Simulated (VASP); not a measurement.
Calculation: r2SCAN+rVV10, VASP's PBE PAW potentials (set 64) (plane waves; VASP).

Input for VASP

**INCAR**
```
ALGO = Normal
BPARAM = 11.95
CPARAM = 0.0093
EDIFF = 1E-7
ENCUT = 520
ISIF = 2
ISMEAR = 0
LASPH = T
LCHARG = F
LMAXMIX = 6
LMIXTAU = T
LREAL = F
LUSE_VDW = T
LWAVE = F
METAGGA = R2SCAN
NELM = 100
PREC = Accurate
SIGMA = 0.05
SYSTEM = Yb
```

**POSCAR**
```
Yb
1
    0.0000000000     2.6160369632     2.6160369632
    2.6160369632     0.0000000000     2.6160369632
    2.6160369632     2.6160369632     0.0000000000
Yb
1
Direct
  0.0000000000   0.0000000000   0.0000000000
```

**KPOINTS**
```
Automatic mesh
0
Gamma
9 9 9
0 0 0
```

POTCAR, in this order: Yb_2 (PBE.64 set). Program: vasp_std.

Output of the run:

File OUTCAR:
```
 ion  position               nearest neighbor table
   1  0.000  0.000  0.000-
  LATTYP: Found a face centered cubic cell.
 ALAT       =     5.2320739264
 Subroutine PRICEL returns:
 Original cell was already a primitive cell.
 Subroutine GETGRP returns: Found 48 space group operations
The static configuration has the point symmetry O_h .
The dynamic configuration has the point symmetry O_h .
 Subroutine INISYM returns: Found 48 space group operations
 Subroutine IBZKPT returns following result:
 Found     35 irreducible k-points:

 Following reciprocal coordinates:
            Coordinates               Weight
  0.000000  0.000000  0.000000      1.000000
  0.111111  0.000000  0.000000      8.000000
  0.222222  0.000000  0.000000      8.000000
  0.333333  0.000000  0.000000      8.000000
  0.444444  0.000000  0.000000      8.000000
  0.111111  0.111111  0.000000      6.000000
  0.222222  0.111111  0.000000     24.000000
  0.333333  0.111111  0.000000     24.000000
  0.444444  0.111111  0.000000     24.000000
 -0.444444  0.111111  0.000000     24.000000
...
```

### OSZICAR
```
       N       E                     dE             d eps       ncg     rms          rms(c)
DAV:   1    -0.288747924797E+02   -0.28875E+02   -0.47030E+03   576   0.935E+02
DAV:   2    -0.332665790224E+02   -0.43918E+01   -0.43366E+01   704   0.526E+01
DAV:   3    -0.332899146720E+02   -0.23336E-01   -0.23336E-01   776   0.447E+00
DAV:   4    -0.332899622120E+02   -0.47540E-04   -0.47540E-04   760   0.162E-01
DAV:   5    -0.332899622720E+02   -0.60035E-07   -0.60079E-07   744   0.439E-03    0.104E+01
DAV:   6    -0.330746956142E+02    0.21527E+00   -0.38324E-01   560   0.605E+00    0.583E+00
DAV:   7    -0.332139702785E+02   -0.13927E+00   -0.90888E-02   560   0.374E+00    0.423E-01
DAV:   8    -0.331014591193E+02    0.11251E+00   -0.69277E-02   560   0.293E+00    0.670E-02
DAV:   9    -0.332030788465E+02   -0.10162E+00   -0.31813E-02   592   0.162E+00    0.872E-02
DAV:  10    -0.332025360886E+02    0.54276E-03   -0.11070E-04   728   0.123E-01    0.115E-01
DAV:  11    -0.331764282598E+02    0.26108E-01   -0.88817E-03   560   0.908E-01    0.255E-01
DAV:  12    -0.331765570567E+02   -0.12880E-03   -0.36391E-04   640   0.120E-01    0.209E-01
DAV:  13    -0.331765050820E+02    0.51975E-04   -0.17082E-04   560   0.139E-01    0.167E-01
DAV:  14    -0.331765594317E+02   -0.54350E-04   -0.85935E-05   640   0.616E-02    0.147E-01
DAV:  15    -0.331766253091E+02   -0.65877E-04   -0.67984E-05   560   0.103E-01    0.100E-01
DAV:  16    -0.331766774271E+02   -0.52118E-04   -0.33496E-05   672   0.332E-02    0.910E-02
DAV:  17    -0.331766340648E+02    0.43362E-04   -0.32785E-05   560   0.480E-02    0.529E-02
DAV:  18    -0.331766292033E+02    0.48615E-05   -0.13742E-05   648   0.440E-02    0.140E-02
DAV:  19    -0.331766302115E+02   -0.10082E-05   -0.14928E-06   664   0.139E-02    0.258E-03
DAV:  20    -0.331766291612E+02    0.10503E-05   -0.23567E-07   616   0.319E-03    0.161E-03
DAV:  21    -0.331766294382E+02   -0.27698E-06   -0.92330E-07   560   0.724E-03    0.304E-03
DAV:  22    -0.331766290433E+02    0.39490E-06   -0.69243E-08   368   0.319E-03    0.119E-03
DAV:  23    -0.331766291806E+02   -0.13725E-06   -0.42750E-09   280   0.638E-04    0.106E-03
DAV:  24    -0.331766290817E+02    0.98820E-07   -0.14774E-08   280   0.922E-04
   1 F= -.33176629E+02 E0= -.33176587E+02  d E =-.850658E-04
```

OUTCAR:
```
------------------------ aborting loop because EDIFF is reached ----------------------------------------
  FORCE on cell =-STRESS in cart. coord.  units (eV):
  Direction    XX          YY          ZZ          XY          YZ          ZX
  --------------------------------------------------------------------------------------
  Total        0.2908529      0.2908529      0.2908529      0.0000000      0.0000000     -0.0000000
  in kB       13.0143458     13.0143458     13.0143458      0.0000000      0.0000000     -0.0000000
  external PRESSURE =      13.0143458 kB  Pullay stress =       0.0000000 kB
  volume of cell :       35.81
      direct lattice vectors                 reciprocal lattice vectors
     0.000000000  2.616036963  2.616036963    -0.191128798  0.191128798  0.191128798
     2.616036963  0.000000000  2.616036963     0.191128798 -0.191128798  0.191128798
     2.616036963  2.616036963  0.000000000     0.191128798  0.191128798 -0.191128798
 POSITION                                       TOTAL-FORCE (eV/Angst)
 -----------------------------------------------------------------------------------
      0.00000      0.00000      0.00000         0.000000      0.000000      0.000000
 -----------------------------------------------------------------------------------
    total drift:                               -0.000000      0.000000     -0.000000
  FREE ENERGIE OF THE ION-ELECTRON SYSTEM (eV)
  ---------------------------------------------------
  free  energy   TOTEN  =       -33.1766290817 eV

  energy  without entropy=      -33.1765440160  energy(sigma->0) =      -33.17658655
```
(Selected blocks of OUTCAR.)

**OUTCAR**
```
 val. band max:        1.5696831837   @ k =  -0.3333   0.3333   0.1111

 cond. band min:       1.7547266018   @ k =  -0.4444   0.2222   0.0000


 Fermi energy:         1.6663886262

 k-point     1 :       0.0000    0.0000    0.0000
  band No.  band energies     occupation
      1     -22.1209      2.00000
      2     -22.1209      2.00000
      3     -22.1209      2.00000
      4      -3.6235      2.00000
      5       5.2478      0.00000
      6       5.2478      0.00000
      7       5.2478      0.00000
      8       7.5617      0.00000

 k-point     2 :       0.1111    0.0000    0.0000
  band No.  band energies     occupation
      1     -22.1677      2.00000
      2     -22.1268      2.00000
      3     -22.1268      2.00000
      4      -3.3224      2.00000
      5       4.7593      0.00000
      6       5.3813      0.00000
      7       5.3813      0.00000
      8       7.3535      0.00000

 k-point     3 :       0.2222    0.0000    0.0000
  band No.  band energies     occupation
      1     -22.2838      2.00000
      2     -22.1416      2.00000
      3     -22.1416      2.00000
      4      -2.4801      2.00000
      5       3.7947      0.00000
      6       5.4893      0.00000
      7       5.4893      0.00000
      8       7.3043      0.00000

 k-point     4 :       0.3333    0.0000    0.0000
  band No.  band energies     occupation
      1     -22.4120      2.00000
      2     -22.1584      2.00000
      3     -22.1584      2.00000
      4      -1.2905      2.00000
      5       2.8482      0.00000
      6       5.2180      0.00000
      7       5.2181      0.00000
      8       8.0647      0.00000

 k-point     5 :       0.4444    0.0000    0.0000
  band No.  band energies     occupation
      1     -22.4936      2.00000
      2     -22.1693      2.00000
      3     -22.1693      2.00000
      4      -0.1791      2.00000
      5       2.0825      0.00000
      6       4.9666      0.00000
      7       4.9666      0.00000
...
```

The potential treats Yb as divalent, with its filled, non-magnetic 4f shell frozen in the core, so the 4f levels are missing from the bands. The band edges are read off the 9 × 9 × 9 mesh without spin–orbit coupling, and bands may come closer or cross between its points: the gap between them doesn't show that Yb is a semiconductor. At ambient pressure fcc Yb is a metal.

The crystal is elemental Yb in the fcc structure. This cell is one point of a volume scan, at 0.94 of the reference volume.
